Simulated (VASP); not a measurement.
VASP runs on TePb (space group Fm-3m) share one base input (PBE GGA, plane waves, VASP's PBE PAW potentials (set 64)) and change the settings named in each case.

### INCAR
```
ALGO=Normal
EDIFF=1E-6
ENCUT=300
GGA=PE
ISIF=2
ISMEAR=0
LASPH=.TRUE.
LCHARG=.FALSE.
LMAXMIX=4
LREAL=.FALSE.
LWAVE=.FALSE.
NELM=100
PREC=Accurate
SIGMA=0.01
SYSTEM=TePb
```

**POSCAR**
```
TePb
1.0
  0.0000000000   3.2708950000   3.2708950000
  3.2708950000   0.0000000000   3.2708950000
  3.2708950000   3.2708950000   0.0000000000
Te Pb
1 1
Direct
  0.0000000000   0.0000000000   0.0000000000
  0.5000000000   0.5000000000   0.5000000000
```

File KPOINTS:
```
Automatic mesh
0
Gamma
9 9 9
0 0 0
```

POTCAR, in this order: Te Pb_d (PBE.64 set). Program: vasp_std.

| change | E(σ→0) (eV/atom) | pressure (GPa) |
|---|---|---|
| base run | -3.7601 | 0.16 |
| GGA = PS | -4.1211 | -2.14 |
| GGA_COMPAT = .FALSE., LNONCOLLINEAR = .TRUE., LSORBIT = .TRUE., MAGMOM = 0.0 0.0 0.0 0.0 0.0 0.0, program vasp_ncl | -4.0247 | 0.12 |
| KPOINTS 2×2×2 Γ-centred mesh | -2.9789 | 6.70 |
 Energies of different potentials or functionals have different zeros.

The structure comes from a computed database's TePb entry (Fm-3m); how it stands against other phases isn't given here. The cell was not relaxed at this level.
